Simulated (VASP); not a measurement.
Input of a VASP 6.6.1 run:

The input INCAR:

```
SYSTEM = SbI
PREC = Accurate
ENCUT = 520
EDIFF = 1E-7
ISMEAR = 1
SIGMA = 0.15
LREAL = .FALSE.
LASPH = .TRUE.
NELM = 100
ALGO = Normal
ISIF = 2
LWAVE = .FALSE.
LCHARG = .TRUE.
GGA = PE
LELF = .TRUE.
LVHAR = .TRUE.
NBANDS = 20
```

Contents of KPOINTS:

```
regular mesh
0
G
  4 4 2
  0 0 0
```

Contents of POSCAR:

```
SbI
1.0
    2.5061630000      4.1327580000      0.0187030000
   -2.4071510000      4.0755930000     -0.0730620000
    0.1215190000     -0.0415600000      6.6903190000
I Sb
2 2
Direct
    0.9742986528      0.0342288621      0.9868975637
    0.9974296257      0.9799746651      0.4782278667
    0.3175548570      0.3469720550      0.2505114097
    0.6870186807      0.6731828029      0.7849871989
```

Potentials or basis: VASP PAW PBE potentials, release 64 (I, Sb).

Run with:

```console
$ cat potpaw_PBE.64/I/POTCAR potpaw_PBE.64/Sb/POTCAR > POTCAR
$ mpirun -np 1 vasp_std > vasp.out
```

(1) What does it give for the largest force?

(2) What does it give for the band gap on the k mesh?

(3) Predict the pressure.

Answers

(1) 0.806 eV/Å.

(2) none (metal or under the smearing width).

(3) 5.0 GPa.

Caveat: the k mesh is coarse (spacing up to 0.47 Å⁻¹), so the values aren't converged.

Timing: the PBE single point behind this (4 atoms in its input) took 32 s of wall time on one MPI rank of Intel Xeon 6975P-C (Granite Rapids). The host was shared, so the time is rough.
